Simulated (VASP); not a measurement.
Consider the following.

```yaml
crystal:
  lattice:
    - [5.69351, 0.00000, 0.00000]
    - [0.00000, 3.66375, 0.00000]
    - [0.00000, 0.00000, 6.41364]
  atoms:
    - { symbol: Ge, position: [0.80635, 0.75000, 0.57880] }
    - { symbol: Ge, position: [0.19365, 0.25000, 0.42120] }
    - { symbol: Ge, position: [0.69365, 0.25000, 0.07880] }
    - { symbol: Ge, position: [0.30635, 0.75000, 0.92120] }
    - { symbol: Ir, position: [0.99777, 0.75000, 0.20946] }
    - { symbol: Ir, position: [0.00223, 0.25000, 0.79054] }
    - { symbol: Ir, position: [0.50223, 0.25000, 0.70946] }
    - { symbol: Ir, position: [0.49777, 0.75000, 0.29054] }
```

The numbers are results of LDA (Ceperley-Alder, Perdew-Zunger), VASP's LDA PAW potentials (set 64) (plane waves; VASP 6.6.1), not measurements. Run with 300 eV cut-off, 3×5×3 Γ-centred mesh, Fermi-Dirac smearing of 0.10 eV, potentials Ge_d Ir.

**Question.** Give the energies of bands 37 to 50 at the high-symmetry points, in eV from the Fermi level.

**Answer.** 
```csv
band,Γ,X,S,Y,Z,U,R,T
37,-1.83,-2.13,-2.23,-1.94,-2.54,-2.51,-1.79,-1.91
38,-1.70,-2.13,-2.23,-1.94,-2.54,-2.51,-1.79,-1.91
39,-1.64,-1.92,-2.23,-1.62,-2.01,-1.98,-1.79,-1.66
40,-1.57,-1.92,-2.23,-1.62,-2.01,-1.98,-1.79,-1.66
41,-1.40,-1.89,-0.87,-1.11,-1.20,-1.69,-1.05,-1.21
42,-1.28,-1.89,-0.87,-1.11,-1.20,-1.69,-1.05,-1.21
43,-1.20,-0.95,-0.87,-1.02,-0.76,-1.34,-1.05,-1.03
44,-0.88,-0.95,-0.87,-1.02,-0.76,-1.34,-1.05,-1.03
45,-0.64,-0.80,-0.15,-0.56,-0.47,0.24,-0.69,-0.71
46,-0.13,-0.80,-0.15,-0.56,-0.47,0.24,-0.69,-0.71
47,-0.12,1.12,-0.15,-0.25,1.81,2.17,-0.69,-0.55
48,1.38,1.12,-0.15,-0.25,1.81,2.17,-0.69,-0.55
49,2.49,2.89,1.88,1.56,2.23,2.83,3.41,1.72
50,2.74,2.89,1.88,1.56,2.23,2.83,3.41,1.72
```

It has no gap at this level: it comes out as a metal or semimetal.

The structure comes from a computed database's GeIr entry; how it stands against other phases isn't given here. The cell was not relaxed at this level. The k-mesh is coarse (spacing up to 0.37 per Å, 2π included), so the numbers may not be converged in it.
